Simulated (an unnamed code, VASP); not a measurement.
# MgO in two plane-wave programs

Wanted: the spread between two codes on one cell, functional and k mesh. The cell is taken from a series of runs on this material, whose earlier steps may have relaxed, scaled, displaced or heated it; both programs get it as it stands.

Method: plane waves, with VASP 6.6.1 beside it; HSE06, in the unnamed code.

## Step 1: The structure

It takes space group R-3m (No. 166, trigonal). The conventional cell has a = 2.921 Å, b = 2.921 Å, c = 7.352 Å, α = 90.00°, β = 90.00°, γ = 120.00°. Nearest to Mg lie 6 O at 2.08 Å. O has 6 Mg at 2.08 Å nearest. Farther neighbours and most contacts between anions are not listed.

## Step 2: unnamed code: single point, HSE06

The unnamed code runs on its PAW soft_1 files.

A single point takes one fixed geometry, so differences don't come from the geometry; what else differs is listed under the comparison.

File input.yaml:

```yaml
crystal:
  lattice:
    - [2.92092724, 0.0, 0.0]
    - [-1.46046362, 2.5295971924, 0.0]
    - [0.0, 0.0, 7.3518082609]
  atoms:
    - { symbol: Mg, position: [0.0, 0.0, 0.0] }
    - { symbol: Mg, position: [0.3333333333, 0.6666666667, 0.3333333333] }
    - { symbol: Mg, position: [0.6666666667, 0.3333333333, 0.6666666667] }
    - { symbol: O, position: [0.0, 0.0, 0.5] }
    - { symbol: O, position: [0.3333333333, 0.6666666667, 0.8333333333] }
    - { symbol: O, position: [0.6666666667, 0.3333333333, 0.1666666667] }
kpoints:
  mp_grid: { grid: [7, 7, 3] }
scf:
  occupations: { method: fermi_dirac, width: 0.02 }
hamiltonian:
  xc: hse06
  pseudopotentials: { kind: paw, paw: { folder: soft_1 } }
basis:
  ecutwfc: 600
output:
  forces: true
  stress: true
  write_density: true
  write_potential: true
  elf: true
  volumetric_format: npy
```

Started as:

```console
> dft run input.yaml --threads 4 --pin off --max-ram 18432MiB --backend cpu --events-out ev --progress --plain --runs-dir out
```

Numbers of over 12 decimals in the logs are rounded to 6 here.

Log:

```text
Warning: output.stress: scf.convergence.dr2_threshold = 1e-7 eV (the SCF's general default) is looser than the 6e-10 eV advised for a printed stress (1e-10 eV for each atom of the cell: 6). What an SCF threshold leaves in a stress goes as its square root, and in the free energy as the threshold itself, and one threshold admits the most on a small cell: [figures from the program's tests cut] Set scf.convergence.dr2_threshold to 6e-10 eV or tighter. The threshold is an SCF's pass mark: one that does not reach it within its budget of iterations ends unconverged, or closes short of it on a stop that the run arms, and scf.convergence.dr2_threshold's page says what that costs each kind of run
Warning: output.stress: scf.exx.energy_threshold = 1e-6 eV is looser than the 6e-8 eV advised for a stress under a hybrid functional (1e-8 eV for each atom of the cell: 6). Every SCF of the exchange loop can meet its threshold on dr2 while the loop round them stops early: no threshold on dr2 bounds what that leaves in the stress. Set scf.exx.energy_threshold to 6e-8 eV or tighter. The threshold is the loop's pass mark: a loop that does not reach it within its budget of cycles ends unconverged, and scf.exx.energy_threshold's page has the law
Engine: dft, aarch64-unknown-linux-gnu
Pseudopotentials: kind: paw
Pseudopotential: Mg, paw, valence charge 10, recommended cutoff 420 eV (normal), soft_1/Mg.paw
Pseudopotential: O, paw, valence charge 6, recommended cutoff 420 eV (normal), soft_1/O.paw
Functional definition: HSE06
  parameter a = 0.25
  parameter omega = 0.11/bohr
  exchange = pbe_x - a*pbe_x_sr(omega) + a*exact_x_sr(omega)
  correlation = pbe_c
Crystal: 6 atoms, lattice volume = 54.321 Å³
Basis set: ecut = 600 eV, 1811 PW (Γ), exchange–correlation on 48×48×120 points (8 copies of the dense FFT grid, shifted against one another)
Bands: 30, of which v1, the nominal top of the filled ones, is band 24 counted from 1 (23 counted from 0)
Symmetry: 36 space group operations
Space group: R-3m (ITA 166), of the structure as read, at distance tolerance 3.8e-5 Å
k-points: 20 of 147
Non-local potential: Mg, projectors of the file, l = 0: 3, l = 1: 2, l = 2: 1
Non-local potential: O, projectors of the file, l = 0: 2, l = 1: 2, l = 2: 1
PAW form: soft (Blöchl's): semilocal exchange-correlation on the pseudo side does not see the compensation charge
PAW frozen core: Mg, regenerated for the run's functional, and the local potential with it (the file was generated under x = pbe(κ = 0.804, μ = 0.219515), c = pbe(β = 0.066725))
PAW frozen core: O, regenerated for the run's functional, and the local potential with it (the file was generated under x = pbe(κ = 0.804, μ = 0.219515), c = pbe(β = 0.066725))
PAW one-centre angular grid: Mg, 110 points (default); XC on 96 Gauss nodes
PAW one-centre angular grid: O, 110 points (default); XC on 96 Gauss nodes
Initial density: superposition of atomic densities (chi_scale 0.1, normalization cell, long waves kept (reshape's long-wave potential 0.00 eV rms))
Initial wavefunctions: pseudopotential atomic-orbital guess
Functional: x = pbe(κ = 0.804, μ = 0.219515), c = pbe(β = 0.066725), warm-up for x = pbe(κ = 0.804, μ = 0.219515) + 0.25 (exact − pbe) at short range (hse, ω = 0.207870 Å⁻¹), c = pbe(β = 0.066725); HSE06 as pw.x's `hse` composes it (authors' and Libxc's form: `xc: wpbeh`)
SCF iter   1: F=—  HF=-7482.117477 eV  |F-HF|=—  |Δ(HF+E_count)|=         —  Δρ=7.20e-2  dr2=1.51e0  ethr=1.00e-1  ⟨swp⟩=6.3  Hψ=1807  notcnv=0
preconditioner: auto → none  [insulator: Δε(μ)=4.647 eV  Ē_g=16.145 eV  σ=0.020 eV  W_gap=1.00  n_scr=24 (ndim 8)  ℏωp=24.7 eV  f_vac=0.000  D(μ)=0.00/eV (n_scr^D=0)]
SCF iter   2: F=—  HF=-7482.150323 eV  |F-HF|=—  |Δ(HF+E_count)|=   3.28e-2  Δρ=2.86e-2  dr2=2.69e-1  ethr=3.14e-3  ⟨swp⟩=3.6  Hψ=1525  notcnv=0  defer=6
iter 3 solved again at ethr=2.05e-5 eV; its pass at ethr=5.60e-4 eV (dr2=9.86e-3 eV) is discarded
SCF iter   3: F=—  HF=-7482.302636 eV  |F-HF|=—  |Δ(HF+E_count)|=   1.52e-1  Δρ=5.36e-3  dr2=9.56e-3  ethr=2.05e-5  ⟨swp⟩=4.7  Hψ=2799  notcnv=0  defer=13
SCF iter   4: F=-7482.313240 eV  HF=-7482.313211 eV  |F-HF|=2.85e-5  |Δ(HF+E_count)|=   1.06e-2  Δρ=5.54e-4  dr2=1.03e-4  ethr=1.99e-5  ⟨swp⟩=3.4  Hψ=1487  notcnv=0  defer=8
SCF 1 stopped early in 4 iterations: F = -7482.313240 eV  dr2 = 1.03e-4
  greatest PAW one-centre occupation: 1.000 electrons in one spin orbital (limit 2), on the Mg atom at site 2 (counted from 0), in its partial waves of l = 0
Initial density: handed on by an earlier stage of this run
Initial wavefunctions: those handed on with the density
Functional: x = pbe(κ = 0.804, μ = 0.219515) + 0.25 (exact − pbe) at short range (hse, ω = 0.207870 Å⁻¹), c = pbe(β = 0.066725); HSE06 as pw.x's `hse` composes it (authors' and Libxc's form: `xc: wpbeh`)
Exchange kernel: α = 0.2500, screened, ω = 0.2079 Å⁻¹, Wigner–Seitz truncation, v(0) = 1045.5720 eV·Å³, q-mesh 7×7×3, nearest image of the exchange supercell L = 20.45 Å, pair-density grid 18×18×45, without the augmentation charges, whose exchange is taken in its separable form by FFT convolution over the k-point mesh (sized by the pseudopotential files, 24×24×60 at the most), smooth part of the exact exchange by density-matrix convolution
Frozen-core exchange: fock
SCF iter   1: F=—  HF=-7483.007316 eV  |F-HF|=—  |Δ(HF+E_count)|=         —  Δρ=8.68e-3  dr2=1.91e-2  ethr=2.16e-6  ⟨swp⟩=6.0  Hψ=2643  notcnv=0
preconditioner: auto → none  [insulator: Δε(μ)=6.700 eV  Ē_g=18.679 eV  σ=0.020 eV  W_gap=1.00  n_scr=24 (ndim 8)  ℏωp=24.7 eV  f_vac=0.000  D(μ)=0.00/eV (n_scr^D=0)]
SCF iter   2: F=—  HF=-7482.999873 eV  |F-HF|=—  |Δ(HF+E_count)|=   7.44e-3  Δρ=3.27e-3  dr2=2.88e-3  ethr=2.16e-6  ⟨swp⟩=3.2  Hψ=1706  notcnv=0
SCF iter   3: F=—  HF=-7483.009156 eV  |F-HF|=—  |Δ(HF+E_count)|=   9.28e-3  Δρ=1.41e-3  dr2=1.18e-3  ethr=2.16e-6  ⟨swp⟩=3.8  Hψ=1646  notcnv=0  defer=1
SCF iter   4: F=—  HF=-7483.008882 eV  |F-HF|=—  |Δ(HF+E_count)|=   2.74e-4  Δρ=6.27e-4  dr2=2.09e-4  ethr=2.16e-6  ⟨swp⟩=3.9  Hψ=1528  notcnv=0
SCF iter   5: F=—  HF=-7483.008830 eV  |F-HF|=—  |Δ(HF+E_count)|=   5.19e-5  Δρ=1.18e-4  dr2=1.32e-5  ethr=3.59e-7  ⟨swp⟩=3.0  Hψ=1239  notcnv=0
SCF iter   6: F=-7483.008888 eV  HF=-7483.008891 eV  |F-HF|=3.30e-6  |Δ(HF+E_count)|=   6.13e-5  Δρ=8.61e-5  dr2=4.24e-6  ethr=1.18e-8  ⟨swp⟩=3.9  Hψ=1607  notcnv=0
SCF 2 stopped early in 6 iterations: F = -7483.008888 eV  dr2 = 4.24e-6
hybrid outer 1: dexx = +1.061e-2 eV, tail = 1.08e-4 eV
Exchange kernel: α = 0.2500, screened, ω = 0.2079 Å⁻¹, Wigner–Seitz truncation, v(0) = 1045.5720 eV·Å³, q-mesh 7×7×3, nearest image of the exchange supercell L = 20.45 Å, pair-density grid 18×18×45, without the augmentation charges, whose exchange is taken in its separable form by FFT convolution over the k-point mesh (sized by the pseudopotential files, 24×24×60 at the most), smooth part of the exact exchange by density-matrix convolution
Frozen-core exchange: fock
SCF iter   1: F=—  HF=-7483.008763 eV  |F-HF|=—  |Δ(HF+E_count)|=         —  Δρ=7.81e-5  dr2=2.69e-6  ethr=1.12e-6  ⟨swp⟩=3.9  Hψ=1260  notcnv=0
preconditioner: auto → none  [insulator: Δε(μ)=6.740 eV  Ē_g=18.681 eV  σ=0.020 eV  W_gap=1.00  n_scr=24 (ndim 8)  ℏωp=24.7 eV  f_vac=0.000  D(μ)=0.00/eV (n_scr^D=0)]
SCF iter   2: F=—  HF=-7483.008763 eV  |F-HF|=—  |Δ(HF+E_count)|=   1.03e-7  Δρ=2.40e-5  dr2=1.91e-7  ethr=5.41e-9  ⟨swp⟩=4.0  Hψ=1702  notcnv=0
SCF iter   3: F=—  HF=-7483.008763 eV  |F-HF|=—  |Δ(HF+E_count)|=   3.80e-7  Δρ=1.03e-5  dr2=3.91e-8  ethr=2.82e-10  ⟨swp⟩=4.0  Hψ=1910  notcnv=0
SCF iter   4: F=-7483.008763 eV  HF=-7483.008763 eV  |F-HF|=9.10e-10  |Δ(HF+E_count)|=   1.31e-8  Δρ=1.83e-6  dr2=2.41e-9  ethr=6.64e-11  ⟨swp⟩=3.0  Hψ=1323  notcnv=0
SCF 3 converged in 4 iterations: F = -7483.008763 eV  dr2 = 2.41e-9
  Residual-converged pass: ⟨swp⟩=3.0  Hψ=1227  notcnv=0  max |occ|·‖R‖ = 2.4e-6 eV (tolerance 2.4e-6 eV)  dr2=2.37e-9  dr2_onsite=3.05e-10  max |Δocc| = 0.0e0
hybrid outer 2: dexx = +3.570e-7 eV, tail = 4.93e-8 eV, Δε = 2.99e-3 eV (about 1.34e-4 eV left of the loop's levels)
hybrid SCF converged: 2 outer / 10 inner (+4 warm-up), last move |dexx| = 3.57e-7 eV, tail = 4.93e-8 eV
Stability not checked: this state was not tested for a lower state beside it, because the functional holds exact exchange (a hybrid, or Hartree-Fock), whose exchange loop this test does not read (fock_operator; see scf.lower_state_search)
Free energy (F): -7483.008763 eV
Frozen-core exchange: fock
Harris-Foulkes:  -7483.008763 eV  (|F-HF|=9.10e-10)
Internal energy: -7483.008763 eV  (E = F + TS)
E sigma→0 (E₀):  -7483.008763 eV
Fermi energy:    10.632722 eV
--- Per-component energies (eV) ---
  E_band       = -1003.870848
  E_kinetic    = 736.531712
  E_local      = -5019.748663  (includes V_loc(G=0)·N_el)
  E_nonlocal   = 734.827475
  E_hartree    = 1667.214578
  E_xc         = -244.360131
  E_vxc        = -310.205985  (∫ρ·V_xc dr)
  E_exx        = -214.832519  (= α·E_x^exact, valence–valence)
  E_paw        = -1233.669639  (= ΣΔE_a)
  E_vpaw       = -50.040823  (= ΣTr[D̂ρ^β])
  E_aug_tail   = 0.000514  (compensation charges beyond the density's cutoff)
  E_ewald      = -3908.787470
  E_core_change = -0.184622  (= ΣΔE_core)
  E_smearing   = -0.000000  (= −TS)
  E_closure    = 0.000003  (closes the sum)
  Σ components = -7483.008763   (vs F -7483.008763, Δ=0.00e0)
--- Forces (eV/Å), atoms counted from 1 ---
  atom   1  Mg    -0.00000000     0.00000000     0.00000000
  atom   2  Mg    -0.00000000     0.00000000     0.00000000
  atom   3  Mg    -0.00000000    -0.00000000    -0.00000000
  atom   4  O      0.00000000    -0.00000000     0.00000000
  atom   5  O      0.00000000    -0.00000000     0.00000000
  atom   6  O     -0.00000000    -0.00000000    -0.00000000
  max |Σ_I F_I| component: 2.87e-25 eV/Å
--- Stress (GPa, compression-positive) ---
        7.225970       0.000000       0.000000
        0.000000       7.225970       0.000000
        0.000000       0.000000      -1.785657
  P = ⅓ Tr σ = 4.2221 GPa (42.221 kbar)
--- Band table (eV; the first three rows and the last of 20) ---
  k-point 0: bands = [... 20 lower, 6.7294, 7.0436, 7.2562, 7.2562, 13.9949, 17.0952, 17.0952]
  k-point 1: bands = [... 20 lower, 6.9581, 6.9581, 7.1697, 7.1697, 14.7570, 16.1772, 17.2973]
  k-point 2: bands = [... 20 lower, 6.4785, 6.6900, 6.9191, 7.0725, 15.0525, 17.9708, 18.0061]
  k-point 19: bands = [... 20 lower, 4.8086, 5.4499, 5.8985, 6.0062, 19.1413, 19.3496, 20.3233]
  guard bands above this table: 3 of the run's 30 bands. The solve was not asked for them (output.publish_guard_bands: true or output.eigenvalues: true publishes all)
```

Together with a second run for the bands (not shown), it took 10 min on 4 threads of Arm Neoverse V1, shared host.

The run ends at a pressure of 4.22 GPa.

[end of part 1 of 2]

[Lines on the potential files, build, host, timing and source positions are cut from VASP's logs without a mark.]

[Logs are printed without paths, hosts, clocks, repeated set-up lines and the standing remarks that a program may print on its own settings, such as how far it seeks lower states.]

[Hosts, paths, dates, database ids (printed as entryN), source tags and the programs' standing remarks are cut or masked in the printed files.]

[VASP runs that did not converge can be left out without a line of their own.]
